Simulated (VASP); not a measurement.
CdS (zinc blende): the cohesive energy from VASP (plane waves, PAW) at several levels of theory. Atoms are spin-polarised in a large box without symmetry, with the spin fixed by Hund's rule, and may not be in the lowest state of each functional; no zero-point energy is added.

| level | cohesive energy (eV/atom) |
|---|---|
| LDA | 3.35 |
| PBE | 2.53 |
| PBEsol | 2.89 |
| revTPSS | 2.62 |
| r2SCAN | 2.76 |

The cell of the LDA run:

Space group F-43m (No. 216); a = 5.773 Å, b = 5.773 Å, c = 5.773 Å, α = 90.00°, β = 90.00°, γ = 90.00°

```tsv
atom	site	symmetry	x	y	z
Cd	4a	-43m	0.0000	0.0000	0.0000
S	4d	-43m	0.7500	0.7500	0.7500
```
(The calculation used a cell of 2 atoms; values per cell refer to that cell.)

Only levels that ran to the end are used. Left out are those held back, those with too coarse a band path, GW runs whose mesh misses a band edge, hybrids' fits of cells that aren't cubic and levels without matching references; a question may draw on a part of the rest.
